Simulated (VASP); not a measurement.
# LuSi2Rh2 (I4/mmm) in VASP: a series of runs

LuSi2Rh2 is run at these levels: PBEsol; tasks: single point.

Everything below comes from runs of VASP 6.6.1. Logs are shortened: lines on timing, memory, paths and dates and some standing lists are left out, and cuts for length are marked.

### 1 The cell of the first run

Symmetry: I4/mmm, No. 139, tetragonal system. Conventional cell: a = 3.921 Å, b = 3.921 Å, c = 10.269 Å, α = 90.00°, β = 90.00°, γ = 90.00°. Lu (site symmetry 4/mmm) has 10 Si at 3.06 to 3.84 Å and 8 Rh at 3.23 Å and 4 Lu at 3.92 Å within 4.0 Å. Rh (site symmetry -4m2) has 4 Si at 2.34 Å and 4 Rh at 2.77 Å within 3.1 Å. Within 3.1 Å of Si (site symmetry 4mm) lie 4 Rh at 2.34 Å and 1 Si at 2.59 Å and 4 Lu at 3.06 Å.

### 2 Single point, PBEsol

INCAR reads:

```
PREC = Accurate
ENCUT = 520
EDIFF = 1E-6
ISMEAR = 0
SIGMA = 0.05
LREAL = False
LASPH = True
NELM = 100
ALGO = Normal
ISIF = 2
LWAVE = False
LCHARG = False
GGA = PS
NBANDS = 40
```

KPOINTS reads:

```
regular mesh
0
Gamma
  10 10 10
```

POSCAR reads:

```
LuSi2Rh2
1.0
   -1.9607141449      1.9607141449      5.1347414983
    1.9607141449     -1.9607141449      5.1347414983
    1.9607141449      1.9607141449     -5.1347414983
Lu Rh Si
1 2 2
Direct
    0.0000000000      0.0000000000      0.0000000000
    0.7500000000      0.2500000000      0.5000000000
    0.2500000000      0.7500000000      0.5000000000
    0.3740000000      0.3740000000      0.0000000000
    0.6260000000      0.6260000000      0.0000000000
```

Potentials or basis: VASP PAW PBE potentials, release 64 (Lu, Rh_pv, Si).

Started as:

```bash
> cat potpaw_PBE.64/Lu/POTCAR potpaw_PBE.64/Rh_pv/POTCAR potpaw_PBE.64/Si/POTCAR > POTCAR
> mpirun -np 1 vasp_std > vasp.out
```

OUTCAR:

```text
PREC = Accurate
   ENCUT = 520
   EDIFF = 1E-6
   ISMEAR = 0
   LREAL = False
   LASPH = True
   NELM = 100
   ISIF = 2
   GGA = PS

 ion  position               nearest neighbor table
   1  0.000  0.000  0.000-   5 3.06   5 3.06   5 3.06   4 3.06   5 3.06   4 3.06   4 3.06   4 3.06
                             2 3.23   3 3.23   2 3.23   3 3.23   2 3.23   2 3.23   3 3.23   3 3.23
   2  0.750  0.250  0.500-   5 2.34   4 2.34   4 2.34   5 2.34   3 2.77   3 2.77   3 2.77   3 2.77
                             1 3.23   1 3.23   1 3.23   1 3.23
   3  0.250  0.750  0.500-   5 2.34   4 2.34   4 2.34   5 2.34   2 2.77   2 2.77   2 2.77   2 2.77
                             1 3.23   1 3.23   1 3.23   1 3.23
   4  0.374  0.374  0.000-   2 2.34   3 2.34   3 2.34   2 2.34   5 2.59   1 3.06   1 3.06   1 3.06
                             1 3.06
   5  0.626  0.626  0.000-   2 2.34   3 2.34   3 2.34   2 2.34   4 2.59   1 3.06   1 3.06   1 3.06
                             1 3.06

  LATTYP: Found a body centered tetragonal cell.
 ALAT       =     3.9214282898
 C/A-ratio  =     2.6188118812

  Lattice vectors:

 A1 = (  -1.9607141449,   1.9607141449,   5.1347414983)
 A2 = (   1.9607141449,  -1.9607141449,   5.1347414983)
 A3 = (   1.9607141449,   1.9607141449,  -5.1347414983)

Analysis of symmetry for initial positions (statically):
=====================================================================
 Subroutine PRICEL returns:
 Original cell was already a primitive cell.

 Routine SETGRP: Setting up the symmetry group for a
 body centered tetragonal supercell.

 Subroutine GETGRP returns: Found 16 space group operations
 (whereof 16 operations were pure point group operations)
 out of a pool of 16 trial point group operations.

The static configuration has the point symmetry D_4h.

Analysis of symmetry for dynamics (positions and initial velocities):
=====================================================================
 Subroutine PRICEL returns:
 Original cell was already a primitive cell.

 Routine SETGRP: Setting up the symmetry group for a
 body centered tetragonal supercell.

 Subroutine GETGRP returns: Found 16 space group operations
 (whereof 16 operations were pure point group operations)
 out of a pool of 16 trial point group operations.

The dynamic configuration has the point symmetry D_4h.

 Subroutine INISYM returns: Found 16 space group operations
 (whereof 16 operations are pure point group operations),
 and found     1 'primitive' translations

----------------------------------------------------------------------------------------

                                     Primitive cell

  volume of cell :      78.9600

  direct lattice vectors                    reciprocal lattice vectors
    -1.960714145  1.960714145  5.134741498     0.000000000  0.255009126  0.097375885
     1.960714145 -1.960714145  5.134741498     0.255009126  0.000000000  0.097375885
     1.960714145  1.960714145 -5.134741498     0.255009126  0.255009126  0.000000000

  length of vectors
     5.835612236  5.835612236  5.835612236     0.272968345  0.272968345  0.360637364

  position of ions in fractional coordinates (direct lattice)
     0.000000000  0.000000000  0.000000000
     0.750000000  0.250000000  0.500000000
     0.250000000  0.750000000  0.500000000
     0.374000000  0.374000000  0.000000000
     0.626000000  0.626000000  0.000000000

  ion indices of the primitive-cell ions
   primitive index   ion index
                 1           1
                 2           2
                 3           3
                 4           4
                 5           5

----------------------------------------------------------------------------------------

 KPOINTS: regular mesh

Automatic generation of k-mesh.
 Grid dimensions read from file:
 generate k-points for:   10   10   10

 Generating k-lattice:

  Cartesian coordinates                     Fractional coordinates (reciprocal lattice)
     0.000000000  0.025500913  0.009737589     0.100000000  0.000000000  0.000000000
     0.025500913  0.000000000  0.009737589     0.000000000  0.100000000  0.000000000
     0.025500913  0.025500913  0.000000000     0.000000000  0.000000000  0.100000000

  Length of vectors
     0.027296834  0.027296834  0.036063736

  Shift w.r.t. Gamma in fractional coordinates (k-lattice)
     0.000000000  0.000000000  0.000000000

 Subroutine IBZKPT returns following result:
 ===========================================

 Found    102 irreducible k-points:

 Following reciprocal coordinates:
            Coordinates               Weight
  0.000000  0.000000  0.000000      1.000000
  0.100000 -0.000000  0.000000      8.000000
  0.200000 -0.000000  0.000000      8.000000
  0.300000  0.000000  0.000000      8.000000
  0.400000  0.000000 -0.000000      8.000000
  0.500000  0.000000 -0.000000      4.000000
[... 16 lines left out ...]
  0.300000  0.300000  0.000000      8.000000
  0.400000  0.300000  0.000000     16.000000
 [... further k-points ...]
   k-points           NKPTS =    102   k-points in BZ     NKDIM =    102   number of bands    NBANDS=     40
   number of dos      NEDOS =    301   number of ions     NIONS =      5
   total plane-waves  NPLWV = 110592
   dimension x,y,z NGX =    48 NGY =   48 NGZ =   48
   dimension x,y,z NGXF=    96 NGYF=   96 NGZF=   96
   ions per type =               1   2   2
   NGX,Y,Z   is equivalent  to a cutoff of  13.67, 13.67, 13.67 a.u.
   NGXF,Y,Z  is equivalent  to a cutoff of  27.35, 27.35, 27.35 a.u.
 SYSTEM =  unknown system
   PREC   = accura    normal or accurate (medium, high low for compatibility)
   ISTART =      0    job   : 0-new  1-cont  2-samecut
   ICHARG =      2    charge: 1-file 2-atom 10-const
   ISPIN  =      1    spin polarized calculation?
   LNONCOLLINEAR =      F non collinear calculations
   LSORBIT =      F    spin-orbit coupling
   LASPH  =      T    aspherical Exc in radial PAW
   ENCUT  =  520.0 eV  38.22 Ry    6.18 a.u.  10.85 10.85 10.85*2*pi/ulx,y,z
   NELM   =    100;   NELMIN=  2; NELMDL= -5     # of ELM steps
   EDIFF  = 0.1E-05   stopping-criterion for ELM
   LREAL  =      F    real-space projection
   EDIFFG = 0.1E-04   stopping-criterion for IOM
   NSW    =      0    number of steps for IOM
   IBRION =     -1    ionic relax: 0-MD 1-quasi-New 2-CG
   NFREE  =      0    steps in history (QN), initial steepest desc. (CG)
   ISIF   =      2    stress and relaxation
   ISYM   =      2    0-nonsym 1-usesym 2-fastsym
   POTIM  = 0.5000    time-step for ionic-motion
   TEBEG  =    0.0;   TEEND  =   0.0 temperature during run
   PSTRESS=    0.0 pullay stress
   NELECT =      63.0000    total number of electrons
   NUPDOWN=      -1.0000    fix difference up-down
   EMIN   =  10.00;   EMAX   =-10.00  energy-range for DOS
   EFERMI =   0.00;   METHOD = LEGACY
   ISMEAR =     0;   SIGMA  =   0.05  broadening in eV -4-tet -1-fermi 0-gaus
   EFERMI_NEDOS =   21; number of points for ismear=-14 and -15
   IALGO  =     38    algorithm
   IMIX   =      4    mixing-type and parameters
     AMIX     =   0.40;   BMIX     =  1.00
     AMIX_MAG =   1.60;   BMIX_MAG =  1.00
  volume/ion in A,a.u.               =      15.79       106.57
  Fermi-wavevector in a.u.,A,eV,Ry     =   1.518399  2.869358 31.368724  2.305536
  Thomas-Fermi vector in A             =   2.627525
   LORBIT       =      0    0 simple, 1 ext, 2 COOP (PROOUT), +10 PAW based schemes
   GGA     = PS    functional components
   LHFCALC =     F    Hartree Fock is set to
   AEXX    =    0.0000 exact exchange contribution
   IVDW    =     0    specifies the selected vdW correction
   LEPSILON=     F    determine dielectric tensor
   LRPA    =     F    only Hartree local field effects (RPA)
 non-spin polarized calculation
 Gauss-broadening in eV      SIGMA  =   0.05
  energy-cutoff  :      520.00
  volume of cell :       78.96
 maximum number of plane-waves:      2155
 NGX is ok and might be reduce to    48
   NGX = 21   NGY = 21   NGZ = 21

 number of electron      62.9999998 magnetization

 Free energy of the ion-electron system (eV)
  ---------------------------------------------------
  ext. energy  EPLUGINS =         0.00000000
  ---------------------------------------------------
  free energy    TOTEN  =       -38.18705515 eV

  energy without entropy =      -38.18459741  energy(sigma->0) =      -38.18582628

 E-fermi :   8.6836     XC(G=0): -12.4243

 val. band max:        8.6834168775   @ k =   0.4000   0.1000   0.0000
 cond. band min:       8.7027826062   @ k =  -0.1000  -0.3000   0.1000
 fundamental gap:      0.0193657287
 Fermi energy:         8.6835783132

 k-point     1 :       0.0000    0.0000    0.0000
  band No.  band energies     occupation
      1     -47.5832      2.00000
      2     -38.2901      2.00000
      3     -38.2901      2.00000
      4     -38.0814      2.00000
      5     -38.0186      2.00000
      6     -38.0186      2.00000
[... 32 lines left out ...]
     39      14.6256      0.00000
     40      14.6257      0.00000

 k-point     2 :       0.1000   -0.0000    0.0000
  band No.  band energies     occupation
      1     -47.5831      2.00000
      2     -38.2842      2.00000
      3     -38.2836      2.00000
      4     -38.0797      2.00000
      5     -38.0260      2.00000
      6     -38.0254      2.00000
[... 32 lines left out ...]
     39      14.0708      0.00000
     40      14.6042      0.00000

 k-point     3 :       0.2000   -0.0000    0.0000
  band No.  band energies     occupation
      1     -47.5827      2.00000
      2     -38.2667      2.00000
      3     -38.2645      2.00000
      4     -38.0749      2.00000
      5     -38.0471      2.00000
      6     -38.0449      2.00000
[... 853 lines left out ...]
  band No.  band energies     occupation
      1     -47.5811      2.00000
      2     -38.3152      2.00000
      3     -38.2227      2.00000
      4     -38.0957      2.00000
      5     -38.0590      2.00000
      6     -38.0365      2.00000
[... 32 lines left out ...]
     39      14.2180      0.00000
     40      14.3361      0.00000

 k-point    24 :       0.4000    0.3000    0.0000
  band No.  band energies     occupation
      1     -47.5807      2.00000
      2     -38.3131      2.00000
      3     -38.2646      2.00000
      4     -38.0546      2.00000
      5     -38.0533      2.00000
      6     -38.0417      2.00000
[... 32 lines left out ...]
     39      13.9221      0.00000
     40      14.7407      0.00000

 [... further k-points ...]

------------------------ aborting loop because EDIFF is reached ----------------------------------------

  FORCE on cell =-STRESS in cart. coord.  units (eV):
  Direction    XX          YY          ZZ          XY          YZ          ZX
  --------------------------------------------------------------------------------------
  -------------------------------------------------------------------------------------
  Total        2.3367041      2.3367041     -3.0097877      0.0000000      0.0000000      0.0000000
  in kB       47.4140615     47.4140615    -61.0716011      0.0000000      0.0000000      0.0000000
  external PRESSURE =      11.2521740 kB  Pullay stress =       0.0000000 kB

 VOLUME and BASIS-vectors are now :
 -----------------------------------------------------------------------------
  energy-cutoff  :      520.00
  volume of cell :       78.96
      direct lattice vectors                 reciprocal lattice vectors
    -1.960714145  1.960714145  5.134741498     0.000000000  0.255009126  0.097375885
     1.960714145 -1.960714145  5.134741498     0.255009126  0.000000000  0.097375885
     1.960714145  1.960714145 -5.134741498     0.255009126  0.255009126  0.000000000

 POSITION                                       TOTAL-FORCE (eV/Angst)
 -----------------------------------------------------------------------------------
      0.00000      0.00000      0.00000         0.000000      0.000000      0.000000
     -0.00000      1.96071      2.56737         0.000000      0.000000      0.000000
      1.96071     -0.00000      2.56737         0.000000      0.000000      0.000000
      0.00000      0.00000      3.84079         0.000000      0.000000      1.133618
      0.00000      0.00000      6.42870        -0.000000     -0.000000     -1.133618
 -----------------------------------------------------------------------------------
    total drift:                                0.000000     -0.000000      0.000000

  FREE ENERGIE OF THE ION-ELECTRON SYSTEM (eV)
  ---------------------------------------------------
  free  energy   TOTEN  =       -38.1870551516 eV

  energy  without entropy=      -38.1845974102  energy(sigma->0) =      -38.18582628
```

Wall time 7 min (1 thread of Intel Xeon 6975P-C (Granite Rapids), shared host); peak memory 0.54 GiB.

Results:

| Property | Result |
| --- | --- |
| Free energy | -38.1871 eV |
| Pressure | 1.1 GPa |
| Largest force | 1.134 eV/Å |
| Band gap on the k mesh | zero (an odd number of electrons rules out a gap without spin polarisation) |

Forces in eV/Å, atoms in the order of the input:
```
Lu   0.000  0.000  0.000
Rh   0.000  0.000  0.000
Rh   0.000  0.000  0.000
Si   0.000  0.000  1.134
Si   0.000  0.000 -1.134
```

Levels at points of the mesh, in eV from the Fermi level:
| k point | band 29 | band 30 | band 31 | band 32 | band 33 | band 34 | band 35 | band 36 |
| --- | --- | --- | --- | --- | --- | --- | --- | --- |
| (0.00, 0.00, 0.00) | -1.19 | -0.70 | -0.70 | -0.45 | 0.23 | 2.58 | 2.58 | 3.13 |
| (0.50, 0.00, 0.00) | -2.86 | -2.30 | -1.67 | 0.03 | 1.76 | 2.04 | 3.11 | 3.99 |
| (0.50, 0.50, 0.00) | -1.97 | -1.85 | -1.81 | -1.59 | 0.71 | 1.05 | 2.80 | 3.59 |
| (0.50, 0.50, 0.50) | -0.40 | -0.30 | -0.30 | 0.23 | 1.38 | 2.83 | 3.50 | 3.50 |

Caveat: the PAW data sets were made with another functional, which shifts forces and pressure a little; spin-orbit coupling is left out, which moves the levels of the heavy elements.

### 3 Single point, PBEsol

INCAR reads:

```
PREC = Accurate ; ENCUT = 520
EDIFF = 1E-7 ; ISMEAR = 0
SIGMA = 0.05 ; LREAL = False
LASPH = True ; NELM = 100
ALGO = Normal ; ISIF = 2
LWAVE = False ; LCHARG = False
GGA = PS ; NBANDS = 40
```

KPOINTS reads:

```
Automatic mesh
0
Gamma
  10 10 10
```

POSCAR reads:

```
LuSi2Rh2
1.0
   -1.9996596513      1.9996596513      4.9366800499
    1.9996596513     -1.9996596513      4.9366800499
    1.9996596513      1.9996596513     -4.9366800499
Lu Rh Si
1 2 2
Direct
    0.0000000000      0.0000000000      0.0000000000
    0.7500000000      0.2500000000      0.5000000000
    0.2500000000      0.7500000000      0.5000000000
    0.3794039290      0.3794039290      0.0000000000
    0.6205960710      0.6205960710      0.0000000000
```

Potentials or basis: VASP PAW PBE potentials, release 64 (Lu, Rh_pv, Si).

Started as:

```bash
> cat potpaw_PBE.64/Lu/POTCAR potpaw_PBE.64/Rh_pv/POTCAR potpaw_PBE.64/Si/POTCAR > POTCAR
> mpirun -np 1 vasp_std > vasp.out
```

It took 6.7 min on 1 thread of Intel Xeon 6975P-C (Granite Rapids), shared host; peak memory 0.48 GiB.

The run converged. Its results:

| Property | Result |
| --- | --- |
| Free energy | -38.3664 eV |
| Pressure | -1.9 GPa |
| Largest force | 0.016 eV/Å |
| Band gap on the k mesh | zero (an odd number of electrons rules out a gap without spin polarisation) |

Forces in eV/Å, atoms in the order of the input:
```
Lu   0.000  0.000  0.000
Rh   0.000  0.000  0.000
Rh   0.000  0.000  0.000
Si   0.000  0.000  0.016
Si   0.000  0.000 -0.016
```

Stress tensor (GPa, compression positive):
```
-1.81  0.00  0.00
 0.00 -1.81  0.00
 0.00  0.00 -1.94
```

Levels at points of the mesh, in eV from the Fermi level:
```
           k point  band 28  band 29  band 30  band 31  band 32  band 33  band 34  band 35  band 36  band 37
(0.00, 0.00, 0.00)    -1.92    -1.23    -0.77    -0.77    -0.43     0.09     2.21     2.21     3.01     3.33
(0.50, 0.00, 0.00)    -2.78    -2.77    -2.20    -1.45    -0.08     2.10     2.15     3.22     3.96     4.10
(0.50, 0.50, 0.00)    -2.91    -1.99    -1.85    -1.78    -1.30     0.55     0.94     3.34     3.73     4.93
(0.50, 0.50, 0.50)    -1.20    -0.49    -0.49    -0.14     0.09     1.56     2.62     3.58     3.83     3.83
```

Caveat: the PAW data sets were made with another functional, which shifts forces and pressure a little; spin-orbit coupling is left out, which moves the levels of the heavy elements.
